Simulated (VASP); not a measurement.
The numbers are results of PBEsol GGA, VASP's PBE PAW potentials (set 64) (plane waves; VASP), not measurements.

Input for VASP

INCAR:
```
SYSTEM = Cd
PREC = Accurate
ENCUT = 480
EDIFF = 1E-7
NELM = 100
ALGO = Normal
LREAL = .FALSE.
LASPH = .TRUE.
ISMEAR = 1
SIGMA = 0.1
GGA = PS
LMAXMIX = 4
LWAVE = .FALSE.
LCHARG = .FALSE.
ISIF = 3
IBRION = 2
NSW = 40
EDIFFG = -0.01
PSTRESS = 300
```

File POSCAR:
```
Cd
1
    1.4123881134    -2.4463286855     0.0000000000
    1.4123881134     2.4463286855    -0.0000000000
   -0.0000000000     0.0000000000     4.7075162721
Cd
2
Direct
  0.3333330000   0.6666670000   0.2500000000
  0.6666670000   0.3333330000   0.7500000000
```

### KPOINTS
```
Automatic mesh
0
Gamma
14 14 6
0 0 0
```

POTCAR, in this order: Cd (PBE.64 set). Program: vasp_std.

### Question
What does the run give for the energy per atom (σ→0, without the pV term), band gap (on the k-mesh)?

### Answer

| Item | Value |
|---|---|
| energy per atom (σ→0) | -0.867 eV/atom |
| band gap (on the k-mesh) | none (metal, semimetal or under 0.01 eV) |

**OSZICAR**
```
...
   2 F= 0.43593269E+01 E0= 0.43592545E+01  d E =0.118093E-04
       N       E                     dE             d eps       ncg     rms          rms(c)
DAV:   1    -0.173406994507E+01    0.49007E-02   -0.40263E-03  3088   0.917E-01    0.961E-02
DAV:   2    -0.173387440559E+01    0.19554E-03   -0.48074E-04  3128   0.346E-01    0.355E-02
DAV:   3    -0.173386087977E+01    0.13526E-04   -0.27857E-05  3760   0.720E-02    0.267E-02
DAV:   4    -0.173386009129E+01    0.78848E-06   -0.29019E-06  3376   0.156E-02    0.240E-03
DAV:   5    -0.173386013345E+01   -0.42157E-07   -0.88719E-08  2192   0.398E-03
   3 F= 0.43593125E+01 E0= 0.43592339E+01  d E =-.257168E-05
```

The compound is Cd in the hcp structure. This run relaxes it under an external pressure of 30 GPa, from a cell already close to equilibrium at that pressure. F and E0 in the OSZICAR's summary lines include the pV term, which the energy in the table leaves out. Symmetry was kept, so distortions that lower it aren't found.
